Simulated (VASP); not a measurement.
VASP runs on NiO (rock salt, AFM-II order) share one base input (PBE GGA, plane waves, VASP's PBE PAW potentials (set 64)) and change the settings named in each case.

### KPOINTS
```
Automatic
0
G
  8 8 8
0 0 0
```

### INCAR
```
ALGO  =  Normal
EDIFF  =  1E-6
ENCUT  =  520
GGA  =  PE
ISIF  =  2
ISMEAR  =  0
ISPIN  =  2
LASPH  =  .True.
LCHARG  =  .False.
LMAXMIX  =  4
LORBIT  =  10
LREAL  =  .False.
LWAVE  =  .False.
MAGMOM  =  2.0 -2.0 2*0.0
NELM  =  100
PREC  =  Accurate
SIGMA  =  0.05
SYSTEM  =  NiO
```

**POSCAR**
```
NiO
1
    4.2636000000     2.1318000000     2.1318000000
    2.1318000000     4.2636000000     2.1318000000
    2.1318000000     2.1318000000     4.2636000000
Ni O
2 2
Direct
  0.0000000000   0.0000000000   0.0000000000
  0.5000000000   0.5000000000   0.5000000000
  0.2500000000   0.2500000000   0.2500000000
  0.7500000000   0.7500000000   0.7500000000
```

POTCAR, in this order: Ni O (PBE.64 set). Program: vasp_std.

```tsv
change	E(σ→0) (eV/atom)	pressure (GPa)	gap on the mesh (eV)	−TS (eV)
base run	-5.8583	-8.87	0.92	0.0000
ISMEAR = -1, SIGMA = 0.3	(withheld)	(withheld)	(withheld)	(withheld)
SIGMA = 0.5	-5.8500	-8.66	0.89	-0.0962
ISMEAR = -1, SIGMA = 0.01	-5.8583	-8.87	0.92	0.0000
ISMEAR = 1, SIGMA = 0.1	(withheld)	(withheld)	(withheld)	(withheld)
ISMEAR = 2, SIGMA = 0.5	-5.8504	-8.95	0.92	0.0656
ISMEAR = -5, SIGMA removed	-5.8583	-8.87	0.92	0.0000
ISMEAR = -4, SIGMA removed	-5.8583	-8.87	0.92	0.0000
```

Problem. Complete the blanks.

Solution. 
- ISMEAR = 1, SIGMA = 0.1, E(σ→0) (eV/atom): -5.8582
- ISMEAR = 1, SIGMA = 0.1, pressure (GPa): -8.94
- ISMEAR = 1, SIGMA = 0.1, gap on the mesh (eV): 0.00 (an artefact: with Methfessel–Paxton smearing the Fermi level ended at a band edge, among partly filled states; NiO has not become a metal, and the energy stays that of the base run)
- ISMEAR = 1, SIGMA = 0.1, −TS (eV): 0.0097
- ISMEAR = -1, SIGMA = 0.3, E(σ→0) (eV/atom): -5.8120
- ISMEAR = -1, SIGMA = 0.3, pressure (GPa): -7.54
- ISMEAR = -1, SIGMA = 0.3, gap on the mesh (eV): 0.74
- ISMEAR = -1, SIGMA = 0.3, −TS (eV): -0.7554

Left out are runs that ran out of time, are held back, or changed the cell or the kind of run, fixed moments of cells without a moment, rows past the twelfth, gaps on odd meshes, pressures of charged cells and columns that move by less than the noise.

The compound is NiO in the rock salt, AFM-II order structure. The cell was not relaxed at this level. The spin order is the one that the start imposed; others were not tried in this run.
